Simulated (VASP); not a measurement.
Input:

```yaml
crystal:
  lattice:
    - [0.00000, 2.92925, 2.92925]
    - [2.92925, 0.00000, 2.92925]
    - [2.92925, 2.92925, 0.00000]
  atoms:
    - { symbol: Pb, position: [0.00000, 0.00000, 0.00000] }
    - { symbol: F, position: [0.25000, 0.25000, 0.25000] }
    - { symbol: F, position: [0.75000, 0.75000, 0.75000] }
```

Calculation: r2SCAN meta-GGA, VASP's PBE PAW potentials (set 64) (plane waves; VASP). Settings: 520 eV cut-off, 7×7×7 Γ-centred mesh, Gaussian smearing of 0.050 eV, potentials Pb_d F.

**Question.** The job: PbF2 (fluorite), 3 atoms, r2SCAN, static run, 520 eV, 7×7×7 Γ-centred mesh. Roughly how much core time does it take on a busy server core?

**Answer.** About 90 core-seconds (one run on a shared machine, a rough figure). It had 20 irreducible k-points, 18 bands, up to 1365 plane waves and 23 electronic steps.

The compound is PbF2 in the fluorite structure, the β form. This cell is one point of a volume scan, at 0.97 of the reference volume.
